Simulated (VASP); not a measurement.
# TiPbS3 (Amm2) in VASP: vibrations by perturbation theory with PBEsol

Aim: the vibrations by perturbation theory of TiPbS3 with PBEsol.

All numbers are computed with VASP 6.6.1; they aren't measurements. Logs are shortened: lines on timing, memory, paths and dates and some standing lists are left out, and cuts for length are marked.

## Step 1: The cell of the first run

The structure is orthorhombic, space group Amm2 (No. 38). The conventional cell has a = 4.686 Å, b = 6.641 Å, c = 7.060 Å, α = 90.00°, β = 90.00°, γ = 90.00°. Within 3.0 Å of Ti (site symmetry mm2) lie 6 S at 2.24 to 2.64 Å. Within 3.6 Å of Pb (site symmetry mm2) lie 7 S at 2.71 to 3.42 Å. Within 3.3 Å of S (site symmetry m) lie 2 Ti at 2.24 to 2.64 Å and 2 Pb at 3.02 Å and 3 S at 3.17 to 3.28 Å. Within 3.5 Å of S (site symmetry mm2) lie 2 Ti at 2.39 Å and 3 Pb at 2.71 to 3.42 Å and 8 S at 3.28 to 3.47 Å.

## Step 2: Vibrations by perturbation theory, PBEsol

Contents of INCAR:

```
PREC = Accurate
ENCUT = 520
EDIFF = 1E-8
ISMEAR = 0
SIGMA = 0.01
LREAL = False
LASPH = True
NELM = 60
ALGO = Normal
ISIF = 2
LWAVE = False
LCHARG = True
GGA = PS
NBANDS = 30
IBRION = 8
NSW = 1
KPAR = 4
```

Contents of KPOINTS:

```
Automatic mesh
0
Gamma
  8 6 6
```

Contents of POSCAR:

```
TiPbS3
1.0
    4.6856399981      0.0000000000      0.0000000000
    0.0000000000      3.3204805526      3.5297988225
    0.0000000000     -3.3204805526      3.5297988225
Ti Pb S
1 1 3
Direct
    0.5000000000      0.4993326059      0.4993326059
    0.0000000000     -0.0520667735     -0.0520667735
    0.5000000000      0.5591020459      0.0366171078
    0.5000000000      0.0366171078      0.5591020459
    0.0000000000      0.5640150139      0.5640150139
```

Potentials or basis: VASP PAW PBE potentials, release 64 (Ti_sv, Pb_d, S).

On the command line:

```
$ cat potpaw_PBE.64/Ti_sv/POTCAR potpaw_PBE.64/Pb_d/POTCAR potpaw_PBE.64/S/POTCAR > POTCAR
$ mpirun -np 4 vasp_std > vasp.out
```

OUTCAR:

```text
PREC = Accurate
   ENCUT = 520
   EDIFF = 1E-8
   ISMEAR = 0
   LREAL = False
   LASPH = True
   NELM = 60
   ISIF = 2
   GGA = PS
   IBRION = 8
   NSW = 1

 ion  position               nearest neighbor table
   1  0.500  0.499  0.499-   3 2.24   4 2.24   5 2.39   5 2.39   4 2.64   3 2.64
   2  0.000  0.948  0.948-   5 2.71   4 3.02   3 3.02   3 3.02   4 3.02   5 3.42   5 3.42
   3  0.500  0.559  0.037-   1 2.24   1 2.64   2 3.02   2 3.02
   4  0.500  0.037  0.559-   1 2.24   1 2.64   2 3.02   2 3.02
   5  0.000  0.564  0.564-   1 2.39   1 2.39   2 2.71   2 3.42   2 3.42

  LATTYP: Found a base centered orthorhombic cell.
 ALAT       =     6.6409611052
 B/A-ratio  =     1.0630385472
 C/A-ratio  =     0.7055665474

  Lattice vectors:

 A1 = (   0.0000000000,   3.3204805526,  -3.5297988225)
 A2 = (   0.0000000000,   3.3204805526,   3.5297988225)
 A3 = (   4.6856399981,   0.0000000000,   0.0000000000)

Analysis of symmetry for initial positions (statically):
=====================================================================
 Subroutine PRICEL returns:
 Original cell was already a primitive cell.

 Routine SETGRP: Setting up the symmetry group for a
 base centered orthorhombic supercell.

 Subroutine GETGRP returns: Found  4 space group operations
 (whereof  4 operations were pure point group operations)
 out of a pool of  8 trial point group operations.

The static configuration has the point symmetry C_2v.

Analysis of symmetry for dynamics (positions and initial velocities):
[... 1018 lines left out ...]
  ---------------------------------------------------
  free energy    TOTEN  =        -0.11306085 eV

  energy without entropy =       -0.11306085

------------------------ aborting loop because EDIFF is reached ----------------------------------------

 INTERNAL STRAIN TENSOR  FOR ION    5  DIRECTION 3   (eV/Angst):
 -----------------------------------------------------------------------------
    -1.31544  0.00000  0.00000
     0.00000 -1.03322  0.00000
     0.00000  0.00000  8.11331

 INTERNAL STRAIN TENSOR FOR ION    5 for displacements in x,y,z  (eV/Angst):
          X           Y           Z          XY          YZ          ZX
  --------------------------------------------------------------------------------
  x     0.00000     0.00000     0.00000     0.00000     0.00000    -1.42481
  y     0.00000     0.00000     0.00000     0.00000    -0.88836     0.00000
  z    -1.31544    -1.03322     8.11331     0.00000     0.00000     0.00000

 SECOND DERIVATIVES (NOT SYMMETRIZED)
 ------------------------------------
               1X          1Y          1Z          2X          2Y          2Z          3X          3Y          3Z          4X          4Y          4Z          5X          5Y          5Z
  1X    -3.989476    0.000000    0.000000   -0.140798    0.000000    0.000000   -0.551092    0.000000    0.000000   -0.551092    0.000000    0.000000    5.232457    0.000000    0.000000
  1Y     0.000000   -5.123755    0.000000    0.000000    2.012121    0.000000    0.000000    1.887108   -3.474733    0.000000    1.887108    3.474733    0.000000   -0.662582    0.000000
  1Z     0.000000    0.000000   -7.651856    0.000000    0.000000    0.126258    0.000000   -3.767329    4.032406    0.000000    3.767329    4.032406    0.000000    0.000000   -0.539214
  2X    -0.154173    0.000000    0.000000    0.000266    0.000000    0.000000    0.010349    0.000000    0.000000    0.010349    0.000000    0.000000    0.133209    0.000000    0.000000
  2Y     0.000000    1.919857    0.000000    0.000000   -0.559400    0.000000    0.000000   -0.468617    0.546361    0.000000   -0.468617   -0.546361    0.000000   -0.423223    0.000000
  2Z     0.000000    0.000000    0.127178    0.000000    0.000000   -4.478869    0.000000    0.491337    0.434615    0.000000   -0.491337    0.434615    0.000000    0.000000    3.482463
  3X    -0.581017    0.000000    0.000000    0.022833    0.000000    0.000000   -1.784857    0.000000    0.000000   -0.134182    0.000000    0.000000    2.477224    0.000000    0.000000
  3Y     0.000000    1.860331   -3.754507    0.000000   -0.465575    0.488800    0.000000   -6.515034    4.515002    0.000000    4.090181    0.191658    0.000000    1.030097   -1.440953
  3Z     0.000000   -3.628508    4.042609    0.000000    0.563208    0.420042    0.000000    4.519016   -6.151596    0.000000   -0.177584    0.854282    0.000000   -1.276132    0.834662
  4X    -0.581017    0.000000    0.000000    0.022833    0.000000    0.000000   -0.134182    0.000000    0.000000   -1.784857    0.000000    0.000000    2.477224    0.000000    0.000000
  4Y     0.000000    1.860331    3.754507    0.000000   -0.465575   -0.488800    0.000000    4.090181   -0.191658    0.000000   -6.515034   -4.515002    0.000000    1.030097    1.440953
  4Z     0.000000    3.628508    4.042609    0.000000   -0.563208    0.420042    0.000000    0.177584    0.854282    0.000000   -4.519016   -6.151596    0.000000    1.276132    0.834662
  5X     5.332685    0.000000    0.000000    0.105036    0.000000    0.000000    2.466341    0.000000    0.000000    2.466341    0.000000    0.000000  -10.370402    0.000000    0.000000
  5Y     0.000000   -0.789935    0.000000    0.000000   -0.417102    0.000000    0.000000    1.035652   -1.279376    0.000000    1.035652    1.279376    0.000000   -0.864267    0.000000
  5Z     0.000000    0.000000   -0.538968    0.000000    0.000000    3.483398    0.000000   -1.442061    0.830423    0.000000    1.442061    0.830423    0.000000    0.000000   -4.605275

 Eigenvectors and eigenvalues of the dynamical matrix
 ----------------------------------------------------

   1 f  =   11.411061 THz    71.697809 2PiTHz  380.632014 cm-1    47.192334 meV
             X         Y         Z           dx          dy          dz
      2.342820  0.000000  3.525087     0.000000   -0.000000    0.459110
      0.000000  0.000000  6.692027     0.000000    0.000000   -0.021282
      2.342820  1.734901  2.102769     0.000000    0.509136   -0.344348
      2.342820 -1.734901  2.102769     0.000000   -0.509136   -0.344348
      0.000000  0.000000  3.981719    -0.000000   -0.000000    0.182140
[... 105 lines left out ...]
  15 f/i=    1.791632 THz    11.257158 2PiTHz   59.762421 cm-1     7.409593 meV
             X         Y         Z           dx          dy          dz
      2.342820  0.000000  3.525087    -0.000000    0.124513    0.000000
      0.000000  0.000000  6.692027    -0.000000    0.426672    0.000000
      2.342820  1.734901  2.102769    -0.000000   -0.502410   -0.259903
      2.342820 -1.734901  2.102769    -0.000000   -0.502410    0.259903
      0.000000  0.000000  3.981719    -0.000000   -0.403133    0.000000

--------------------------------------------------------------------------------------------------------

 ELASTIC MODULI CONTR FROM IONIC RELAXATION (kBar)
 Direction    XX          YY          ZZ          XY          YZ          ZX
 --------------------------------------------------------------------------------
 XX        -312.4784   -176.1861   -155.7164      0.0000      0.0000     -0.0000
 YY        -176.1861   -314.8215   -324.1382      0.0000      0.0000     -0.0000
 ZZ        -155.7164   -324.1382   -634.7449      0.0000     -0.0000     -0.0000
 XY           0.0000      0.0000      0.0000   -138.1696     -0.0000     -0.0000
 YZ           0.0000     -0.0000     -0.0000     -0.0000   -169.8458      0.0000
 ZX          -0.0000     -0.0000     -0.0000     -0.0000      0.0000     -9.4004
 --------------------------------------------------------------------------------
```

OSZICAR:

```text
N       E                     dE             d eps       ncg     rms          rms(c)
DAV:   1     0.471376324020E+03    0.47138E+03   -0.19844E+04  3900   0.153E+03
DAV:   2     0.307726991292E+02   -0.44060E+03   -0.42366E+03  3996   0.428E+02
DAV:   3    -0.296901347587E+02   -0.60463E+02   -0.58102E+02  6338   0.151E+02
DAV:   4    -0.339899553434E+02   -0.42998E+01   -0.42793E+01  5640   0.334E+01
[... 334 lines left out ...]
RMM:  22    -0.113060850498E+00    0.31942E-08    0.24911E-07  8737   0.706E-05    0.298E-05
RMM:  23    -0.113060851599E+00   -0.11009E-08    0.18578E-07  7839   0.516E-05    0.325E-05
RMM:  24    -0.113060852080E+00   -0.48155E-09    0.17950E-07  6984   0.394E-05    0.351E-05
RMM:  25    -0.113060854254E+00   -0.21737E-08    0.14254E-07  7475   0.303E-05    0.351E-05
 Linear response finished
```

Run time: 29 min. Hardware: 4 MPI ranks of Intel Xeon 6975P-C (Granite Rapids), shared host; peak memory 1 GiB.

Results:

```
Highest phonon frequency at Γ, LO-TO splitting left out : 381 cm⁻¹
Most unstable mode                                      : 60i cm⁻¹
```

Phonon frequencies in cm⁻¹ (negative: imaginary):
```
              q point                                          frequencies
(0.000, 0.000, 0.000)  -60 -4 -3 0 2 33 79 113 117 118 172 206 327 337 381
```

Caveat: some modes are imaginary; spin-orbit coupling is left out, which moves the levels of the heavy elements.
